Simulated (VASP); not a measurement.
Given:

```xyz
2
Lattice="0.0000 2.1366 2.1366 2.1366 0.0000 2.1366 2.1366 2.1366 0.0000" Properties=species:S:1:pos:R:3 pbc="T T T"
Ga     0.0000     0.0000     0.0000
N      2.1366     2.1366     2.1366
```

These are PBE GGA, VASP's PBE PAW potentials (set 64) (plane waves; VASP) values and carry that method's errors. Run with 520 eV cut-off, Gaussian smearing of 0.050 eV, potentials Ga_d N.

Q: Give the energies of bands 7 to 10 at the high-symmetry points, in eV from the valence-band maximum.

A: 
```
band      Γ      X      U      L      W
----  -----  -----  -----  -----  -----
7     -0.48  -6.87  -5.94  -8.08  -5.16
8     -0.48  -2.92  -5.61  -0.17  -5.16
9     -0.48  -2.92  -2.04  -0.17  -4.55
10     1.86   0.38   2.98   4.55   4.85
```

The gap is indirect, 0.38 eV, from the valence maximum at K-Γ at 0.50 to the conduction minimum at X.

The structure was generated: GaN was put into the rock salt type (Fm-3m), which need not be its known phase. It was relaxed first, which changed the volume by +8 %.
